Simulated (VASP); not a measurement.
Be4Si3N8 (a cell with a defect): single point with PBE

Crystal: Be4Si3N8 (a cell with a defect).

```
CELL_PARAMETERS angstrom
5.03571 -0.12802 -0.00237
-0.14783 5.62766 -0.09567
-0.00223 -0.07781 4.66218
ATOMIC_POSITIONS crystal
N 0.10213 0.14472 0.36783
N 0.91158 0.87987 0.86018
N 0.43625 0.63426 0.87159
N 0.57744 0.37418 0.38321
N 0.08110 0.62460 0.39198
N 0.91647 0.36593 0.88151
N 0.42145 0.12785 0.88750
N 0.58912 0.88788 0.37711
Be 0.10303 0.62395 0.00975
Be 0.92548 0.37978 0.46596
Be 0.42559 0.13541 0.50573
Be 0.57298 0.87953 0.00077
Si 0.08343 0.12983 0.98112
Si 0.92783 0.85007 0.50867
Si 0.41074 0.62441 0.51318
```

The cell was built by a generator and needn't be a form met in nature.

```yaml
Program: VASP 6.6.1
Task: single point
Functional: PBE
Potentials_or_basis: VASP PAW PBE potentials, release 64 (N, Be, Si)
Cutoff: 520 eV
k_mesh: 4 × 3 × 4, shifted
Occupations: fermi-dirac, width 0.1 eV
Spin: collinear spin, twin_end start
Starting_moments: "[0.01, -0.01, 0.12, 0.37, 0.01, 0.49, -0.21, -0.01, 0.0, 0.0, 0.0, 0.0, 0.0, 0.0, 0.0] μB"
```

- Pressure: 6.1 GPa
- Largest force: 7.172 eV/Å
- Band gap on the k mesh: none (metal or under the smearing width)
- Net moment: 1.14 μB per cell
- Site moments: N +0.01, -0.01, +0.12, +0.38, +0.48, -0.21; Be +0.00, -0.00, +0.01; Si +0.01, +0.00, -0.01 μB
- Valence electrons inside the program's atomic spheres: N 3.82, 3.95, 3.78, 3.70, 4.03, 3.69, 3.67, 3.83; Be 1.07, 1.25, 1.28, 1.27; Si 1.72, 1.73, 1.69

Forces on the atoms (eV/Å):
```
N   -1.242 -2.720  0.527
N    0.698 -1.290  2.800
N   -2.542  0.232  0.997
N    0.806  0.850  1.142
N    2.741 -1.432 -2.304
N    1.129  2.196 -1.542
N   -0.511 -0.874 -1.284
N    0.526 -1.712  0.712
Be  -0.943 -0.336 -0.440
Be  -1.513 -1.551  0.841
Be   0.221 -0.482 -0.296
Be   1.431  0.563  0.997
Si   0.847  0.250  2.445
Si  -3.132  6.024 -2.310
Si   1.485  0.280 -2.285
```

Stress tensor (GPa, compression positive):
```
-1.34  0.80 -1.83
 0.80 13.59  5.71
-1.83  5.71  6.03
```

Levels at points of the mesh, in eV from the Fermi level:
Spin up:
```csv
k point,band 27,band 28,band 29,band 30,band 31,band 32,band 33,band 34,band 35,band 36
"(0.00, 0.00, 0.12)",-0.73,-0.53,-0.27,0.07,0.13,0.94,5.73,6.35,6.60,7.48
```
Spin down:
```tsv
k point	band 28	band 29	band 30	band 31	band 32	band 33
(0.00, 0.00, 0.12)	-0.39	-0.07	0.59	0.83	1.09	5.79
```

Run time: 4.3 min on 1 thread of Intel(R) Xeon(R) 6975P-C (Granite Rapids) (shared host), peak memory 0.38 GiB.

Caveat: the k mesh is coarse (spacing up to 0.37 Å⁻¹), so the values aren't converged.
